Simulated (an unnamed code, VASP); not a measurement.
# Cross-check of Si5Ge8H11 (H-capped Ge nanowire along [112] with a Si core) between VASP and the unnamed code

One calculation is typed for both programs; each brings its own data sets. How far apart do they land? The cell is taken from a series of runs on this material, whose earlier steps may have relaxed, scaled, displaced or heated it; both programs get it as it stands.

Method: plane waves, with VASP 6.6.1 beside it; PBE, in the unnamed code.

## Step 1: Starting point

The cell holds 144 atoms: 48 Ge, 30 Si and 66 H. Its edges and angles: a = 20.500 Å, b = 20.410 Å, c = 20.789 Å, α = 90.0°, β = 90.0°, γ = 90.0°. It derives from Ge (diamond-structure). As first built, before any earlier steps moved the atoms or strained the cell (in the runner's words): round section of size parameter 5.53 A cut from diamond-structure Ge (a = 5.658 A) along [112], 3 periods, broken bonds capped with H, Si core of radius 3.04 A. Vacuum lies along a and b. The structure's axis is c.

## Step 2: unnamed code: single point, PBE

The unnamed code runs on its default PAW (the set named soft_2) files.

A single point takes one fixed geometry, so differences don't come from the geometry; what else differs is listed under the comparison.

Contents of input.yaml:

```yaml
crystal:
  lattice:
    - [20.5001, 0.0, 0.0]
    - [0.0, 20.40996, 0.0]
    - [0.0, 0.0, 20.78882]
  atoms:
    - { symbol: Ge, position: [0.30525, 0.6406, 0.05296] }
    - { symbol: Ge, position: [0.30287, 0.6813, 0.16645] }
    - { symbol: Ge, position: [0.3047, 0.48193, 0.27758] }
    - { symbol: Ge, position: [0.30405, 0.52031, 0.05576] }
    - { symbol: Ge, position: [0.30565, 0.63964, 0.38847] }
    - { symbol: Ge, position: [0.30505, 0.67994, 0.5013] }
    - { symbol: Ge, position: [0.30363, 0.48053, 0.6121] }
    - { symbol: Ge, position: [0.30511, 0.52053, 0.3876] }
    - { symbol: Ge, position: [0.30641, 0.64004, 0.72221] }
    - { symbol: Ge, position: [0.30546, 0.68037, 0.83329] }
    - { symbol: Ge, position: [0.305, 0.48096, 0.94488] }
    - { symbol: Ge, position: [0.30263, 0.52048, 0.72109] }
    - { symbol: Si, position: [0.49889, 0.63998, 0.05439] }
    - { symbol: Si, position: [0.4998, 0.68151, 0.16686] }
    - { symbol: Ge, position: [0.40246, 0.32112, 0.99996] }
    - { symbol: Ge, position: [0.4022, 0.35999, 0.11129] }
    - { symbol: Si, position: [0.40222, 0.47984, 0.11162] }
    - { symbol: Si, position: [0.40258, 0.51913, 0.22182] }
    - { symbol: Si, position: [0.39899, 0.63878, 0.22218] }
    - { symbol: Ge, position: [0.40236, 0.67826, 0.99747] }
    - { symbol: Ge, position: [0.49874, 0.3201, 0.16913] }
    - { symbol: Ge, position: [0.49963, 0.3599, 0.27536] }
    - { symbol: Si, position: [0.49811, 0.47969, 0.27634] }
    - { symbol: Si, position: [0.4989, 0.52034, 0.05578] }
    - { symbol: Si, position: [0.50017, 0.63988, 0.38866] }
    - { symbol: Si, position: [0.49941, 0.67974, 0.49934] }
    - { symbol: Ge, position: [0.40397, 0.31956, 0.33299] }
    - { symbol: Ge, position: [0.40124, 0.36025, 0.4432] }
    - { symbol: Si, position: [0.40063, 0.48072, 0.44421] }
    - { symbol: Si, position: [0.40165, 0.51927, 0.55486] }
[... 108 atom lines left out ...]
    - { symbol: H, position: [0.65805, 0.34613, 0.63264] }
    - { symbol: H, position: [0.65573, 0.33502, 0.81289] }
    - { symbol: H, position: [0.59772, 0.75427, 0.66657] }
    - { symbol: H, position: [0.69487, 0.40406, 0.94418] }
    - { symbol: H, position: [0.75518, 0.50376, 0.90764] }
    - { symbol: H, position: [0.75602, 0.49645, 0.75756] }
kpoints:
  mp_grid: { grid: [1, 1, 1] }
hamiltonian:
  xc: pbe
scf:
  occupations: { method: fixed }
output:
  forces: true
  populations: true
  dos:
    method: { smearing: { sigma: 0.08 } }
    de: 0.1
    projected:
      site_lists:
        Ge: [Ge]
        H: [H]
        Si: [Si]
        wire: [0, 1, 2, 3, 4, 5, 6, 7, 8, 9, 10, 11, 12, 13, 14, 15, 16, 17, 18, 19, 20, 21, 22, 23, 24, 25, 26, 27, 28, 29, 30, 31, 32, 33, 34, 35, 36, 37, 38, 39, 40, 41, 42, 43, 44, 45, 46, 47, 48, 49, 50, 51, 52, 53, 54, 55, 56, 57, 58, 59, 60, 61, 62, 63, 64, 65, 66, 67, 68, 69, 70, 71, 72, 73, 74, 75, 76, 77]
        hydrogen: [78, 79, 80, 81, 82, 83, 84, 85, 86, 87, 88, 89, 90, 91, 92, 93, 94, 95, 96, 97, 98, 99, 100, 101, 102, 103, 104, 105, 106, 107, 108, 109, 110, 111, 112, 113, 114, 115, 116, 117, 118, 119, 120, 121, 122, 123, 124, 125, 126, 127, 128, 129, 130, 131, 132, 133, 134, 135, 136, 137, 138, 139, 140, 141, 142, 143]
  eigenvalues: true
```

Run with:

```console
$ dft run input.yaml --threads 32 --pin off --max-ram 143360MiB --backend cuda --events-out ev --progress --plain --runs-dir out
```

Numbers of over 12 decimals in the logs are rounded to 6 here.

What it wrote:

```text
Engine: dft, aarch64-unknown-linux-gnu
Pseudopotentials: kind: paw
Pseudopotential: Ge, paw, valence charge 14, recommended cutoff 420 eV (normal), Ge.paw
Pseudopotential: Si, paw, valence charge 4, recommended cutoff 420 eV (normal), Si.paw
Pseudopotential: H, paw, valence charge 1, recommended cutoff 420 eV (normal), H.paw
Functional definition: PBE
  parameter kappa = 0.804
  parameter beta = 0.066725
  exchange = pbe_x(kappa = kappa, mu = beta*pi^2/3)
  correlation = pbe_c(beta = beta)
device memory: the entry about to start is reckoned to put 15.0 GiB on a device that reports 182.5 GiB free
GPU FFT provider: cuFFT
GPU libraries: cuBLAS 13.8.1, cuFFT 12.4.0, cuSOLVER 12.3.2
GPU matrix products: emulated (plane waves: as basis.precision tells), large ones in fixed point in workspaces of 1.00 GiB
Crystal: 144 atoms, lattice volume = 8698.172 Å³
Basis set: ecut = 420 eV, 170113 PW (Γ), exchange–correlation on 288×288×288 points (8 copies of the dense FFT grid, shifted against one another)
Bands: 573, of which v1, the nominal top of the filled ones, is band 429 counted from 1 (428 counted from 0)
Symmetry: 1 space group operations
Space group: P1 (ITA 1), of the structure as read, at distance tolerance 2.1e-4 Å
k-points: 1
Non-local potential: Ge, projectors of the file, l = 0: 2, l = 1: 2, l = 2: 3, l = 3: 1
Non-local potential: Si, projectors of the file, l = 0: 2, l = 1: 2, l = 2: 2
Non-local potential: H, projectors of the file, l = 0: 2, l = 1: 1
PAW form: soft (Blöchl's): semilocal exchange-correlation on the pseudo side does not see the compensation charge
PAW one-centre angular grid: Ge, 590 points (default); XC on 64 Gauss nodes
PAW one-centre angular grid: Si, 110 points (default); XC on 64 Gauss nodes
PAW one-centre angular grid: H, 110 points (default); XC on 64 Gauss nodes
Initial density: superposition of atomic densities (neutral atoms: chi_scale 0, normalization atom), corrected by the library's trained network
Initial wavefunctions: pseudopotential atomic-orbital guess
GPU buffer pool allocated for 2985984 grid points (all kernels)
GPU transforms: local potential and band sums: pruned to the plane-wave sphere, on 144×144×144
Functional: x = pbe(κ = 0.804, μ = 0.219515), c = pbe(β = 0.066725)
SCF iter   1: F=—  HF=-226263.255273 eV  |F-HF|=—  |Δ(HF+E_count)|=         —  Δρ=1.23e-3  dr2=3.86e-1  ethr=1.77e-3  ⟨swp⟩=5.0  Hψ=1856  notcnv=0  defer=134
preconditioner: auto → Resta (q_TF=auto, 1.855 Å⁻¹)  ε∞=1.8  [insulator: Δε(μ)=2.269 eV  Ē_g=8.835 eV  n_scr=932 (ndim 8)  ℏωp=7.7 eV  f_vac=0.695  ε∞_Penn≈1.8  vacuum switching on, ρ_ref=5.7e-3 e/Å³]
SCF iter   2: F=—  HF=-226263.264086 eV  |F-HF|=—  |Δ(HF+E_count)|=   8.81e-3  Δρ=5.41e-4  dr2=1.56e-1  ethr=4.50e-5  ⟨swp⟩=4.0  Hψ=1204  notcnv=0  defer=142
SCF iter   3: F=—  HF=-226263.251048 eV  |F-HF|=—  |Δ(HF+E_count)|=   1.30e-2  Δρ=3.37e-4  dr2=1.39e-2  ethr=1.82e-5  ⟨swp⟩=4.0  Hψ=568  notcnv=0  defer=142
SCF iter   4: F=—  HF=-226263.267935 eV  |F-HF|=—  |Δ(HF+E_count)|=   1.69e-2  Δρ=1.13e-4  dr2=2.28e-3  ethr=1.62e-6  ⟨swp⟩=3.0  Hψ=870  notcnv=0  defer=142
SCF iter   5: F=—  HF=-226263.269239 eV  |F-HF|=—  |Δ(HF+E_count)|=   1.30e-3  Δρ=3.92e-5  dr2=2.52e-4  ethr=2.66e-7  ⟨swp⟩=2.0  Hψ=699  notcnv=0  defer=142
SCF iter   6: F=—  HF=-226263.268756 eV  |F-HF|=—  |Δ(HF+E_count)|=   4.83e-4  Δρ=1.47e-5  dr2=9.76e-5  ethr=2.94e-8  ⟨swp⟩=2.0  Hψ=865  notcnv=0  defer=134
SCF iter   7: F=—  HF=-226263.272303 eV  |F-HF|=—  |Δ(HF+E_count)|=   3.55e-3  Δρ=7.17e-6  dr2=5.75e-6  ethr=1.14e-8  ⟨swp⟩=2.0  Hψ=679  notcnv=0  defer=135
SCF iter   8: F=—  HF=-226263.272337 eV  |F-HF|=—  |Δ(HF+E_count)|=   3.39e-5  Δρ=3.09e-6  dr2=2.59e-6  ethr=6.71e-10  ⟨swp⟩=2.0  Hψ=859  notcnv=0  defer=135
SCF iter   9: F=—  HF=-226263.272342 eV  |F-HF|=—  |Δ(HF+E_count)|=   4.76e-6  Δρ=1.05e-6  dr2=2.75e-7  ethr=3.02e-10  ⟨swp⟩=2.0  Hψ=579  notcnv=0  defer=135
SCF iter  10: F=-226263.272343 eV  HF=-226263.272342 eV  |F-HF|=2.01e-7  |Δ(HF+E_count)|=   1.57e-7  Δρ=4.38e-7  dr2=6.06e-8  ethr=1.17e-11  ⟨swp⟩=22.0  Hψ=4172  notcnv=0
SCF 1 converged in 10 iterations: F = -226263.272343 eV  dr2 = 6.06e-8
  greatest PAW one-centre occupation: 0.998 electrons in one spin orbital (limit 2), on the Ge atom at site 70 (counted from 0), in its partial waves of l = 2
SCF converged after 10 iterations
Free energy (F): -226263.272343 eV
Harris-Foulkes:  -226263.272342 eV  (|F-HF|=2.01e-7)
Internal energy: -226263.272343 eV  (E = F + TS)
E sigma→0 (E₀):  -226263.272343 eV
Fermi energy:    -2.591997 eV
--- Per-component energies (eV) ---
  E_band       = -15272.915616
  E_kinetic    = 7373.434104
  E_local      = -472264.877106  (includes V_loc(G=0)·N_el)
  E_nonlocal   = 21005.460023
  E_hartree    = 224520.945861
  E_xc         = -5823.097011
  E_vxc        = -5198.007509  (∫ρ·V_xc dr)
  E_paw        = -112419.662023  (= ΣΔE_a)
  E_vpaw       = -15230.765502  (= ΣTr[D̂ρ^β])
  E_aug_tail   = -0.069243  (compensation charges beyond the density's cutoff)
  E_ewald      = 111344.593053
  E_smearing   = -0.000000  (= −TS)
  E_closure    = 0.000000  (closes the sum)
  Σ components = -226263.272343   (vs F -226263.272343, Δ=0.00e0)
--- Forces (eV/Å), atoms counted from 1 ---
[... 144 lines of forces left out ...]
  max |Σ_I F_I| component: 8.11e-5 eV/Å
--- Band table (eV) ---
--- Löwdin populations: 144 sites ---
  site symbol       q [e]
[... 144 lines, one an atom, left out ...]
  spilling = 0.005155 (of n_electrons = 858.000000)
```

The job ended after 3.6 s (1 × NVIDIA GB200 with 32 threads of Arm Neoverse V2, shared host; peak memory 2.6 GiB).

Reading the cycles: dr2 is the Hartree energy of the density residual (eV), the measure of convergence; HF is the Harris–Foulkes estimate of the energy, which meets the free energy F at convergence.

## Step 3: VASP: single point, PBE

The same cell, functional and mesh now go to VASP, with its own data sets.

Lines of VASP's logs that name or quote its potential files are left out.

Contents of INCAR:

```
SYSTEM = Si5Ge8H11
PREC = Accurate
ENCUT = 410
EDIFF = 1E-06
NELM = 120
ISMEAR = 0
SIGMA = 0.01
LREAL = Auto
ALGO = Normal
GGA = PE
NBANDS = 529
LORBIT = 11
LWAVE = .FALSE.
LCHARG = .FALSE.
ISIF = 2
LASPH = .TRUE.
GGA_COMPAT = .FALSE.
EFERMI = MIDGAP
```

Contents of POSCAR:

```
Si5Ge8H11
1.0
   20.5001000000      0.0000000000      0.0000000000
    0.0000000000     20.4099600000      0.0000000000
    0.0000000000      0.0000000000     20.7888200000
Ge Si H
48 30 66
Direct
    0.3052500000      0.6406000000      0.0529600000
    0.3028700000      0.6813000000      0.1664500000
    0.3047000000      0.4819300000      0.2775800000
    0.3040500000      0.5203100000      0.0557600000
    0.3056500000      0.6396400000      0.3884700000
    0.3050500000      0.6799400000      0.5013000000
    0.3036300000      0.4805300000      0.6121000000
    0.3051100000      0.5205300000      0.3876000000
    0.3064100000      0.6400400000      0.7222100000
    0.3054600000      0.6803700000      0.8332900000
    0.3050000000      0.4809600000      0.9448800000
    0.3026300000      0.5204800000      0.7210900000
    0.4024600000      0.3211200000      0.9999600000
    0.4022000000      0.3599900000      0.1112900000
    0.4023600000      0.6782600000      0.9974700000
    0.4987400000      0.3201000000      0.1691300000
    0.4996300000      0.3599000000      0.2753600000
    0.4039700000      0.3195600000      0.3329900000
    0.4012400000      0.3602500000      0.4432000000
    0.4020300000      0.6803500000      0.3342300000
    0.4997200000      0.3203200000      0.5006000000
    0.5005100000      0.3588800000      0.6122900000
    0.4023600000      0.3199400000      0.6649900000
    0.4021800000      0.3599000000      0.7753900000
    0.4011500000      0.6798400000      0.6672700000
    0.5002500000      0.3197900000      0.8333700000
    0.5001200000      0.3589400000      0.9447000000
    0.6958200000      0.6418000000      0.0552600000
    0.6960500000      0.6812600000      0.1663900000
    0.5970300000      0.3197600000      0.0011300000
[... 108 atom lines left out ...]
    0.6580500000      0.3461300000      0.6326400000
    0.6557300000      0.3350200000      0.8128900000
    0.5977200000      0.7542700000      0.6665700000
    0.6948700000      0.4040600000      0.9441800000
    0.7551800000      0.5037600000      0.9076400000
    0.7560200000      0.4964500000      0.7575600000
```

Contents of KPOINTS:

```
Automatic mesh
0
Gamma
1 1 1
0 0 0
```

Potentials, in the order of the species: Ge_d, Si and H (PBE family, release 64).

Run with:

```console
$ export OMP_NUM_THREADS=3
$ mpirun -np 1 vasp_gam
```

What it wrote:

```text
[banner, memory and clock lines left out]
running    1 mpi-ranks, on    1 nodes
[...]
Offloading initialized ...    1 GPUs detected
[...]
LDA part: xc-table for (Slater+PW92), standard interpolation
 POSCAR, INCAR and KPOINTS ok, starting setup
[...]
entering main loop
       N       E                     dE             d eps       ncg     rms          rms(c)
DAV:   1     0.911624305258E+04    0.91162E+04   -0.35913E+05  1154   0.174E+03
DAV:   2     0.117442057124E+04   -0.79418E+04   -0.77582E+04  1410   0.395E+02
DAV:   3    -0.448799937020E+03   -0.16232E+04   -0.15739E+04  1467   0.193E+02
DAV:   4    -0.600506020827E+03   -0.15171E+03   -0.15016E+03  1228   0.620E+01
[...]
DAV:  29    -0.585351897802E+03   -0.33616E-05   -0.11337E-07   756   0.141E-03    0.145E-04
DAV:  30    -0.585351900336E+03   -0.25340E-05   -0.10116E-07   756   0.117E-03    0.100E-04
DAV:  31    -0.585351900972E+03   -0.63519E-06   -0.37326E-08   764   0.797E-04
   1 F= -.58535190E+03 E0= -.58535190E+03  d E =0.000000E+00
```

Parts of OUTCAR (step 3):

```text
  FREE ENERGIE OF THE ION-ELECTRON SYSTEM (eV)
  ---------------------------------------------------
  free  energy   TOTEN  =      -585.3519009716 eV

  energy  without entropy=     -585.3519009716  energy(sigma->0) =     -585.35190097
```

## Step 4: Comparison

Known differences besides the potentials themselves: fixed occupations in the unnamed code, narrow Gaussian smearing in VASP; the cutoff is 420 eV in the unnamed code and 410 eV in VASP (PREC = Accurate, projectors in real space). Total energies have different zeros and are not compared.

The two programs side by side:

```csv
quantity,unnamed code,VASP,difference
gap on the k mesh (eV),2.261,2.264,-0.003
```

Forces on 10 of the 144 atoms, those with the largest forces and the largest differences (eV/Å; atoms numbered as in POSCAR):

```csv
atom,"unnamed code x, y, z","VASP x, y, z"
Ge31,"-0.988, 0.924, 0.381","-0.968, 0.917, 0.395"
Ge37,"-1.284, -0.415, 0.201","-1.260, -0.425, 0.188"
Ge43,"-1.430, -0.554, -0.305","-1.404, -0.538, -0.289"
Ge46,"-0.335, -1.745, -0.378","-0.337, -1.715, -0.377"
Si50,"-0.396, -1.982, -0.074","-0.395, -1.976, -0.074"
Si57,"-0.043, -1.420, -0.018","-0.042, -1.414, -0.018"
Si64,"-0.232, -1.609, -0.418","-0.232, -1.604, -0.416"
H129,"0.619, -0.101, -0.364","0.590, -0.115, -0.347"
H136,"0.895, -0.285, 0.549","0.866, -0.271, 0.532"
H139,"0.463, -0.162, -0.295","0.436, -0.177, -0.279"
```

The forces differ by 13 meV/Å r.m.s., which is 3.2 % of the r.m.s. force of 0.414 eV/Å (both taken over all components). A gap on the mesh is an upper bound, since the band edges may lie between its points. Where the cell holds vacuum, a pressure given here is an average over it and none of the material.

## Step 5: What came out

```json
{
  "r.m.s. force difference (single point, PBE)": "3.2 % of the r.m.s. force"
}
```

**Reading.** The r.m.s. force difference is 3.2 % of the r.m.s. force (single point, PBE), beyond the 3 % picked in this series as the mark of a large difference. What causes the difference of the single point, PBE pair stays open here. How closely two codes agree says nothing of how well the functional describes the real material.

[Lines on the potential files, build, host, timing and source positions are cut from VASP's logs without a mark.]

[Logs are printed without paths, hosts, clocks, repeated set-up lines and the standing remarks that a program may print on its own settings, such as how far it seeks lower states.]

[Hosts, paths, dates, database ids (printed as entryN), source tags and the programs' standing remarks are cut or masked in the printed files.]

[VASP runs that did not converge can be left out without a line of their own.]
